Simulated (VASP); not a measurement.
OSZICAR of a VASP run on PtSe$_{2}$ (1T layered):

**OSZICAR**
```
       N       E                     dE             d eps       ncg     rms          rms(c)
DAV:   1     0.114295782892E+03    0.11430E+03   -0.10485E+04  2472   0.129E+03
DAV:   2    -0.114888542189E+02   -0.12578E+03   -0.12315E+03  3086   0.249E+02
DAV:   3    -0.157579580854E+02   -0.42691E+01   -0.42182E+01  2904   0.479E+01
DAV:   4    -0.157858501512E+02   -0.27892E-01   -0.27873E-01  3002   0.419E+00
DAV:   5    -0.157860742318E+02   -0.22408E-03   -0.22408E-03  2918   0.358E-01    0.172E+01
DAV:   6    -0.152246470868E+02    0.56143E+00   -0.41550E+00  2498   0.194E+01    0.949E+00
DAV:   7    -0.151095627790E+02    0.11508E+00   -0.67672E-01  2456   0.874E+00    0.496E+00
DAV:   8    -0.150817270763E+02    0.27836E-01   -0.43782E-02  2904   0.190E+00    0.655E-01
DAV:   9    -0.150796668855E+02    0.20602E-02   -0.77087E-03  2645   0.864E-01    0.131E-01
DAV:  10    -0.150796944121E+02   -0.27527E-04   -0.79646E-04  3023   0.227E-01    0.512E-02
DAV:  11    -0.150796950418E+02   -0.62968E-06   -0.55203E-05  2743   0.599E-02    0.306E-02
DAV:  12    -0.150796944863E+02    0.55544E-06   -0.49123E-06  2734   0.211E-02
   1 F= -.17117516E+01 E0= -.17116460E+01  d E =-.171175E+01
       N       E                     dE             d eps       ncg     rms          rms(c)
DAV:   1    -0.167673904264E+02   -0.16877E+01   -0.12848E+02  2582   0.110E+02    0.277E+01
DAV:   2    -0.116424093953E+02    0.51250E+01   -0.18370E+01  2743   0.417E+01    0.616E+00
DAV:   3    -0.110631843728E+02    0.57923E+00   -0.94914E-01  2806   0.896E+00    0.317E+00
DAV:   4    -0.108993680308E+02    0.16382E+00   -0.61380E-01  2792   0.531E+00    0.133E+00
DAV:   5    -0.109035100540E+02   -0.41420E-02   -0.15540E-02  2750   0.107E+00    0.683E-01
DAV:   6    -0.109047616459E+02   -0.12516E-02   -0.76169E-03  2939   0.514E-01    0.985E-02
DAV:   7    -0.109048351565E+02   -0.73511E-04   -0.29732E-04  2834   0.152E-01    0.430E-02
DAV:   8    -0.109048472712E+02   -0.12115E-04   -0.23508E-05  3072   0.400E-02    0.116E-02
DAV:   9    -0.109048466821E+02    0.58909E-06   -0.35321E-06  2680   0.127E-02
   2 F= -.20738739E+00 E0= -.20740211E+00  d E =0.150436E+01
       N       E                     dE             d eps       ncg     rms          rms(c)
DAV:   1    -0.183505761827E+02   -0.74457E+01   -0.80026E+01  2666   0.816E+01    0.131E+01
DAV:   2    -0.150861757100E+02    0.32644E+01   -0.13069E+01  2498   0.427E+01    0.121E+01
DAV:   3    -0.147495312192E+02    0.33664E+00   -0.74113E-01  2694   0.838E+00    0.750E+00
DAV:   4    -0.145998108398E+02    0.14972E+00   -0.75264E-01  2547   0.508E+00    0.105E+00
DAV:   5    -0.145948822955E+02    0.49285E-02   -0.33387E-02  2673   0.145E+00    0.940E-01
DAV:   6    -0.145952174223E+02   -0.33513E-03   -0.60150E-03  3030   0.728E-01    0.119E-01
DAV:   7    -0.145952211381E+02   -0.37158E-05   -0.19806E-04  2953   0.156E-01    0.370E-02
DAV:   8    -0.145952137804E+02    0.73577E-05   -0.23503E-05  2757   0.355E-02    0.196E-02
DAV:   9    -0.145952142959E+02   -0.51540E-06   -0.13433E-06  1843   0.902E-03
   3 F= -.18226766E+01 E0= -.18225574E+01  d E =-.110925E+00
       N       E                     dE             d eps       ncg     rms          rms(c)
DAV:   1    -0.145588319907E+02    0.36382E-01   -0.23786E-02  2554   0.144E+00    0.253E-01
DAV:   2    -0.145578417402E+02    0.99025E-03   -0.43922E-03  2610   0.705E-01    0.121E-01
DAV:   3    -0.145577199686E+02    0.12177E-03   -0.24796E-04  2652   0.164E-01    0.606E-02
DAV:   4    -0.145576875291E+02    0.32440E-04   -0.17071E-04  2610   0.782E-02    0.160E-02
DAV:   5    -0.145576875266E+02    0.24202E-08   -0.62442E-06  2715   0.239E-02
   4 F= -.18232968E+01 E0= -.18231753E+01  d E =-.111545E+00
       N       E                     dE             d eps       ncg     rms          rms(c)
DAV:   1    -0.145453663735E+02    0.12321E-01   -0.26051E-03  2519   0.477E-01    0.831E-02
DAV:   2    -0.145452599108E+02    0.10646E-03   -0.47405E-04  2603   0.232E-01    0.400E-02
DAV:   3    -0.145452474609E+02    0.12450E-04   -0.26533E-05  2659   0.535E-02    0.202E-02
DAV:   4    -0.145452446248E+02    0.28361E-05   -0.18377E-05  2610   0.256E-02    0.528E-03
DAV:   5    -0.145452446725E+02   -0.47680E-07   -0.64929E-07  1291   0.793E-03
   5 F= -.18233165E+01 E0= -.18231944E+01  d E =-.111565E+00
       N       E                     dE             d eps       ncg     rms          rms(c)
DAV:   1    -0.144751402814E+02    0.70104E-01   -0.17195E+00  2610   0.919E+00    0.879E-01
DAV:   2    -0.144706646756E+02    0.44756E-02   -0.88443E-02  2736   0.260E+00    0.357E-01
DAV:   3    -0.144692117526E+02    0.14529E-02   -0.28049E-03  3037   0.489E-01    0.168E-01
DAV:   4    -0.144688159116E+02    0.39584E-03   -0.18496E-03  2708   0.294E-01    0.524E-02
DAV:   5    -0.144688226944E+02   -0.67828E-05   -0.62553E-05  2911   0.592E-02    0.317E-02
DAV:   6    -0.144688253338E+02   -0.26393E-05   -0.82141E-06  2918   0.218E-02    0.717E-03
DAV:   7    -0.144688255503E+02   -0.21655E-06   -0.86691E-07  1483   0.697E-03
   6 F= -.18411184E+01 E0= -.18412748E+01  d E =-.178019E-01
       N       E                     dE             d eps       ncg     rms          rms(c)
DAV:   1    -0.144644613729E+02    0.43640E-02   -0.36933E-03  2680   0.429E-01    0.410E-02
DAV:   2    -0.144644521375E+02    0.92354E-05   -0.18831E-04  2764   0.120E-01    0.178E-02
DAV:   3    -0.144644489317E+02    0.32058E-05   -0.56581E-06  3002   0.219E-02    0.867E-03
DAV:   4    -0.144644480045E+02    0.92718E-06   -0.42239E-06  2617   0.142E-02
   7 F= -.18411580E+01 E0= -.18413061E+01  d E =-.178416E-01
       N       E                     dE             d eps       ncg     rms          rms(c)
DAV:   1    -0.145131315222E+02   -0.48683E-01   -0.60870E-02  2715   0.210E+00    0.336E-01
DAV:   2    -0.145116478807E+02    0.14836E-02   -0.56580E-03  2862   0.776E-01    0.156E-01
DAV:   3    -0.145114148152E+02    0.23307E-03   -0.43302E-04  2659   0.193E-01    0.767E-02
DAV:   4    -0.145113523523E+02    0.62463E-04   -0.26477E-04  2834   0.112E-01    0.223E-02
DAV:   5    -0.145113519511E+02    0.40121E-06   -0.10578E-05  2554   0.273E-02    0.128E-02
DAV:   6    -0.145113517324E+02    0.21867E-06   -0.25856E-06  2271   0.135E-02
   8 F= -.18411841E+01 E0= -.18413269E+01  d E =-.260143E-04
       N       E                     dE             d eps       ncg     rms          rms(c)
DAV:   1    -0.144891240397E+02    0.22228E-01   -0.14440E-02  2715   0.102E+00    0.164E-01
DAV:   2    -0.144887750951E+02    0.34894E-03   -0.13379E-03  2862   0.376E-01    0.748E-02
DAV:   3    -0.144887216063E+02    0.53489E-04   -0.10196E-04  2659   0.936E-02    0.365E-02
DAV:   4    -0.144887088850E+02    0.12721E-04   -0.62058E-05  2834   0.544E-02    0.107E-02
DAV:   5    -0.144887091193E+02   -0.23430E-06   -0.24046E-06  1973   0.132E-02
   9 F= -.18413692E+01 E0= -.18415151E+01  d E =-.211128E-03
       N       E                     dE             d eps       ncg     rms          rms(c)
DAV:   1    -0.144819526691E+02    0.67562E-02   -0.24903E-02  2519   0.116E+00    0.103E-01
DAV:   2    -0.144816516525E+02    0.30102E-03   -0.12064E-03  2890   0.322E-01    0.562E-02
DAV:   3    -0.144816030907E+02    0.48562E-04   -0.15066E-04  2876   0.110E-01    0.283E-02
DAV:   4    -0.144815877549E+02    0.15336E-04   -0.40939E-05  3002   0.482E-02    0.982E-03
DAV:   5    -0.144815876295E+02    0.12540E-06   -0.23711E-06  2101   0.126E-02
  10 F= -.18416900E+01 E0= -.18418278E+01  d E =-.320825E-03
       N       E                     dE             d eps       ncg     rms          rms(c)
DAV:   1    -0.144766258087E+02    0.49619E-02   -0.12158E-02  2533   0.807E-01    0.717E-02
DAV:   2    -0.144764771313E+02    0.14868E-03   -0.58972E-04  2883   0.224E-01    0.395E-02
DAV:   3    -0.144764533355E+02    0.23796E-04   -0.74378E-05  2869   0.769E-02    0.200E-02
DAV:   4    -0.144764460065E+02    0.73290E-05   -0.20085E-05  3002   0.337E-02    0.703E-03
DAV:   5    -0.144764459771E+02    0.29332E-07   -0.11363E-06  1438   0.887E-03
  11 F= -.18417837E+01 E0= -.18419116E+01  d E =-.414556E-03
```

### Question
Which electronic solver shows in the log?

### Answer
It is blocked Davidson (ALGO = Normal, or the opening steps of other solvers). The INCAR had ALGO = Normal.

### Question
Can the final energy be trusted as converged?

### Answer
The calculation finished and met its thresholds. It stopped with EDIFF = 1E-6, NELM = 100, NSW = 40 and EDIFFG = -0.02 after 11 ionic steps (PBEsol GGA, plane waves, VASP's PBE PAW potentials (set 64)). Energy and stress use the plane-wave basis of the starting cell. No dispersion term was used. The layers are pressed into close contact here, with Se–Se distances between them of about 2.7 Å in the starting cell, so they are no longer weakly bound as at zero pressure.

The compound is PtSe2 in the 1T layered structure. This run relaxes it under an external pressure of 45 GPa, so F and E0 on the ionic-step lines are enthalpies that include the pressure–volume term, while the DAV lines give the energy without it. Symmetry was kept, so distortions that lower it aren't found.
